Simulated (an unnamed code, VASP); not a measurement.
# Cross-check of Te2Pd between VASP and the unnamed code, part 2 of 2

One calculation is typed for both programs; each brings its own data sets. How far apart do they land? The cell is taken from a series of runs on this material, whose earlier steps may have relaxed, scaled, displaced or heated it; both programs get it as it stands.

VASP 6.6.1 and the unnamed code.

So far: The structure; VASP: zone-centre phonons, PBEsol.

### Step 3. The unnamed code: zone-centre phonons, PBEsol

Level of this step: the unnamed code beside VASP: Kohn-Sham DFT, plane waves, PBEsol (unnamed code).

The unnamed code runs on its PAW soft_1 files.

The same cell, functional, mesh and smearing now go to the unnamed code, which takes its cutoff from its data sets.

input.yaml

```yaml
crystal:
  lattice:
    - [3.964364127, 0.0, 0.0]
    - [-1.9821820635, 3.4332400439, 0.0]
    - [0.0, 0.0, 30.424]
  atoms:
    - { symbol: Pd, position: [0.0, 0.0, 0.328687878] }
    - { symbol: Te, position: [0.3333333333, 0.6666666667, 0.3735710559] }
    - { symbol: Te, position: [0.6666666667, 0.3333333333, 0.2838047001] }
  periodic: [true, true, false]
kpoints:
  mp_grid: { grid: [12, 12, 1] }
hamiltonian:
  xc: pbesol
  pseudopotentials: { kind: paw, paw: { folder: soft_1 }, xc_functional: pbe }
scf:
  occupations: { method: gaussian, width: 0.02 }
output:
  eigenvalues: true
phonons:
  method: dfpt
```

Run with:

```console
$ dft run input.yaml --threads 4 --pin off --max-ram 16384MiB --backend cpu --events-out ev --progress --plain --runs-dir out
```

Numbers of over 12 decimals in the logs are rounded to 6 here.

The log of the run:

```text
Warning: crystal.symmetry: narrowed to the stabiliser of the run's FFT grids — unitary ops 12 → 6. A phonons.method: dfpt run fills in the rows of the dynamical matrix that it does not solve by its symmetry operations, which is exact only for operations that map its FFT grids onto themselves: filled in by any other, the frequencies could depend on the order in which like atoms are typed, or, by more than the grids' own error, on where the crystal sits among the grids' points. Excluded: 6 operations. The run can therefore solve more perturbations, solve them on more k-points, or both, and cost more. [rest of the remark cut]
Engine: dft, x86_64-unknown-linux-gnu
Pseudopotentials: kind: paw
Pseudopotential: Pd, paw, valence charge 18, recommended cutoff 420 eV (normal), soft_1/Pd.paw
Pseudopotential: Te, paw, valence charge 16, recommended cutoff 420 eV (normal), soft_1/Te.paw
Functional definition: PBEsol
  exchange = pbesol_x
  correlation = pbesol_c
Crystal: 3 atoms, lattice volume = 414.089 Å³
Basis set: ecut = 420 eV, 8201 PW (Γ), exchange–correlation on 54×54×432 points (8 copies of the dense FFT grid, shifted against one another)
Bands: 30, of which v1, the nominal top of the filled ones, is band 25 counted from 1 (24 counted from 0)
Symmetry: 12 space group operations
k-points: 43 of 144 (irreducible under 2 space group operations, time reversal used)
Non-local potential: Pd, projectors of the file, l = 0: 2, l = 1: 2, l = 2: 2, l = 3: 1
Non-local potential: Te, projectors of the file, l = 0: 2, l = 1: 2, l = 2: 2, l = 3: 1
PAW form: soft (Blöchl's): semilocal exchange-correlation on the pseudo side does not see the compensation charge
PAW frozen core: Pd, regenerated for the run's functional, and the local potential with it (the file was generated under x = pbe(κ = 0.804, μ = 0.219515), c = pbe(β = 0.066725))
PAW frozen core: Te, regenerated for the run's functional, and the local potential with it (the file was generated under x = pbe(κ = 0.804, μ = 0.219515), c = pbe(β = 0.066725))
PAW one-centre angular grid: Pd, 590 points (default); XC on 64 Gauss nodes
PAW one-centre angular grid: Te, 590 points (default); XC on 64 Gauss nodes
Initial density: superposition of atomic densities (neutral atoms: chi_scale 0, normalization atom)
Initial wavefunctions: pseudopotential atomic-orbital guess
Functional: x = pbesol(κ = 0.804, μ = 0.123457), c = pbesol(β = 0.046)
SCF iter   1: F=—  HF=-20714.157301 eV  |F-HF|=—  |Δ(HF+E_count)|=         —  Δρ=6.44e-2  dr2=2.58e1  ethr=3.10e-3  ⟨swp⟩=18.9  Hψ=10367  notcnv=0
preconditioner: auto → Resta (q_TF=auto, 1.918 Å⁻¹)  ε∞=2.2  [insulator: Δε(μ)=1.181 eV  Ē_g=7.893 eV  σ=0.020 eV  W_gap=1.00  n_scr=48 (ndim 8)  ℏωp=8.6 eV  f_vac=0.774  D(μ)=0.00/eV (n_scr^D=0)  ε∞_Penn≈2.2  vacuum switching on, ρ_ref=4.5e-3 e/Å³]
SCF iter   2: F=—  HF=-20716.322093 eV  |F-HF|=—  |Δ(HF+E_count)|=    2.16e0  Δρ=6.57e-2  dr2=2.70e1  ethr=3.10e-3  ⟨swp⟩=6.4  Hψ=4397  notcnv=0  defer=43
preconditioner: auto → LDOS  [insulator: Δε(μ)=0.121 eV  Ē_g=10.060 eV  σ=0.020 eV  W_gap=0.85  n_scr=48 (ndim 8)  ℏωp=8.6 eV  f_vac=0.776  D(μ)=3.14/eV (n_scr^D=10)  ε∞_Penn≈1.7  β→1.0]
SCF iter   3: F=—  HF=-20710.694762 eV  |F-HF|=—  |Δ(HF+E_count)|=    5.63e0  Δρ=1.04e-2  dr2=9.26e-1  ethr=3.10e-3  ⟨swp⟩=4.9  Hψ=3819  notcnv=0  defer=35
SCF iter   4: F=—  HF=-20710.542885 eV  |F-HF|=—  |Δ(HF+E_count)|=   1.52e-1  Δρ=2.16e-3  dr2=2.19e-2  ethr=1.85e-3  ⟨swp⟩=3.8  Hψ=2500  notcnv=0  defer=41
SCF iter   5: F=—  HF=-20710.537230 eV  |F-HF|=—  |Δ(HF+E_count)|=   5.65e-3  Δρ=4.98e-4  dr2=1.25e-3  ethr=4.38e-5  ⟨swp⟩=3.7  Hψ=2878  notcnv=0  defer=41
SCF iter   6: F=—  HF=-20710.537146 eV  |F-HF|=—  |Δ(HF+E_count)|=   8.41e-5  Δρ=3.05e-4  dr2=7.79e-4  ethr=2.49e-6  ⟨swp⟩=2.9  Hψ=2538  notcnv=0  defer=41
SCF iter   7: F=—  HF=-20710.537040 eV  |F-HF|=—  |Δ(HF+E_count)|=   1.07e-4  Δρ=4.04e-5  dr2=5.62e-6  ethr=1.56e-6  ⟨swp⟩=2.7  Hψ=1751  notcnv=0  defer=41
SCF iter   8: F=—  HF=-20710.537043 eV  |F-HF|=—  |Δ(HF+E_count)|=   3.50e-6  Δρ=3.81e-5  dr2=9.21e-6  ethr=1.12e-8  ⟨swp⟩=3.7  Hψ=2929  notcnv=0  defer=41
SCF iter   9: F=—  HF=-20710.537040 eV  |F-HF|=—  |Δ(HF+E_count)|=   3.86e-6  Δρ=1.65e-5  dr2=2.24e-6  ethr=1.12e-8  ⟨swp⟩=3.2  Hψ=2518  notcnv=0  defer=41
SCF iter  10: F=—  HF=-20710.537117 eV  |F-HF|=—  |Δ(HF+E_count)|=   7.72e-5  Δρ=3.83e-6  dr2=1.14e-7  ethr=4.48e-9  ⟨swp⟩=2.9  Hψ=1843  notcnv=0  defer=41
SCF iter  11: F=—  HF=-20710.537117 eV  |F-HF|=—  |Δ(HF+E_count)|=   1.56e-8  Δρ=3.77e-7  dr2=9.29e-10  ethr=2.27e-10  ⟨swp⟩=3.0  Hψ=2051  notcnv=0  defer=41
SCF iter  12: F=—  HF=-20710.537117 eV  |F-HF|=—  |Δ(HF+E_count)|=  3.71e-10  Δρ=9.16e-8  dr2=4.17e-11  ethr=1.86e-12  ⟨swp⟩=4.0  Hψ=2976  notcnv=0  defer=41
SCF iter  13: F=-20710.537117 eV  HF=-20710.537117 eV  |F-HF|=1.42e-10  |Δ(HF+E_count)|=  1.38e-10  Δρ=1.41e-8  dr2=8.20e-13  ethr=1.00e-12  ⟨swp⟩=23.6  Hψ=10010  notcnv=0
SCF 1 converged in 13 iterations: F = -20710.537117 eV  dr2 = 8.20e-13
  greatest PAW one-centre occupation: 0.999 electrons in one spin orbital (limit 2), on the Pd atom at site 0 (counted from 0), in its partial waves of l = 0
DFPT response loops at Γ: preconditioner auto → none (the input reference at scf.mixing.eps_inf says where Resta's filter doesn't serve); β = 0.50; Broyden in place of MSR1
SCF converged after 13 iterations
Free energy (F): -20710.537117 eV
Harris-Foulkes:  -20710.537117 eV  (|F-HF|=1.42e-10)
Internal energy: -20710.537117 eV  (E = F + TS)
E sigma→0 (E₀):  -20710.537117 eV
Fermi energy:    -4.468489 eV
--- Per-component energies (eV) ---
  E_band       = -1554.738048
  E_kinetic    = 793.277342
  E_local      = -109067.860074  (includes V_loc(G=0)·N_el)
  E_nonlocal   = 507.256701
  E_hartree    = 53904.082831
  E_xc         = -381.177745
  E_vxc        = -379.096979  (∫ρ·V_xc dr)
  E_paw        = -12930.833267  (= ΣΔE_a)
  E_vpaw       = -1216.481136  (= ΣTr[D̂ρ^β])
  E_aug_tail   = 0.000383  (compensation charges beyond the density's cutoff)
  E_ewald      = 46463.664564
  E_core_change = 1.052148  (= ΣΔE_core)
  E_smearing   = -0.000000  (= −TS)
  E_closure    = -0.000000  (closes the sum)
  Σ components = -20710.537117   (vs F -20710.537117, Δ=0.00e0)
--- Band table (eV; the first three rows and the last of 43) ---
  k-point 0: bands = [... 21 lower, -6.6774, -5.3688, -4.5888, -4.5888, -2.8299, -2.8299, -0.6735 (-0.6746°), -0.6290, ... 1 higher]
  k-point 1: bands = [... 21 lower, -6.7496, -5.2643, -4.9396, -4.6970, -3.2976, -2.9030, -0.5250 (-0.5265°), -0.3957, ... 1 higher]
  k-point 2: bands = [... 21 lower, -6.9900, -5.6768, -5.0268, -4.9589, -4.1270, -3.0173, -0.2290 (-0.2308°), -0.1098, ... 1 higher]
  k-point 42: bands = [... 21 lower, -7.8655, -7.2076, -6.8978, -5.8982, -4.3464, -3.5327, 0.5448 (0.5449°), 0.7157, ... 1 higher]
  ° read free of the cell's end (the report's vacuum.weakly_bound_levels)
--- Phonons (Γ-DFPT): 6 representative perturbations + reference, on 43 of 144 k-points (Σ response iterations 24) ---
  ASR residual: 4.246e-5 → 0.000e0 eV/Å²; symmetrization residual: 4.637e-5 eV/Å²
  The last average, over the group as it would stand without the narrowing to the FFT grids, took up to 1.189e-5 eV/Å² of the zone centre's force constants
  ASR residual per site (eV/Å²): 4.25e-5 1.33e-5 2.21e-5
  Γ frequencies (cm⁻¹): 0.00 0.00 0.00 122.13 122.13 141.63 201.35 201.35 205.06
  non-analytic LO–TO correction: not included (Born effective charges unavailable; polar crystals: no LO–TO splitting at Γ)
```

The job ended after 38 s (4 threads of AMD EPYC 9R45 (Zen 5), shared host; peak memory 2 GiB).

### Step 4. Side by side

Known differences besides the potentials themselves: the unnamed code cuts the interaction across the vacuum, VASP repeats the sheet without a dipole correction; the data sets hold 50 valence electrons in the unnamed code (on its PAW soft_1 files) and 22 in VASP; the cutoff is 420 eV in the unnamed code and 500 eV in VASP; the unnamed code makes its cores anew for this functional, VASP keeps those of its PBE data sets. Total energies have different zeros and are not compared.

Compared:

| quantity | unnamed code | VASP | difference |
| --- | --- | --- | --- |
| optical mode 1 to 2 (cm⁻¹) | 122.1 | 122.1 | +0.02 % |
| optical mode 3 (cm⁻¹) | 141.6 | 142.0 | -0.23 % |
| optical mode 4 to 5 (cm⁻¹) | 201.3 | 201.0 | +0.19 % |
| optical mode 6 (cm⁻¹) | 205.1 | 205.0 | +0.03 % |

Modes are paired by rising frequency, not by their patterns, so a pair may set unlike modes beside each other; they are those without the splitting of longitudinal modes. Where the cell holds vacuum, a pressure given here is an average over it and none of the material.

### Step 5. Outcome

* r.m.s. difference of the optical zone-centre modes, each program's sorted by frequency (zone-centre phonons, PBEsol): 0.26 cm⁻¹

**Reading.** The r.m.s. difference of the optical zone-centre modes, each program's sorted by frequency is 0.26 cm⁻¹ (zone-centre phonons, PBEsol). The data sets hold unlike numbers of valence electrons (50 in the unnamed code and 22 in VASP), so part of the differences may come from the potentials. How closely two codes agree says nothing of how well the functional describes the real material.

[Lines on the potential files, build, host, timing and source positions are cut from VASP's logs without a mark.]

[Logs are printed without paths, hosts, clocks, repeated set-up lines and the standing remarks that a program may print on its own settings, such as how far it seeks lower states.]

[Hosts, paths, dates, database ids (printed as entryN), source tags and the programs' standing remarks are cut or masked in the printed files.]

[VASP runs that did not converge can be left out without a line of their own.]
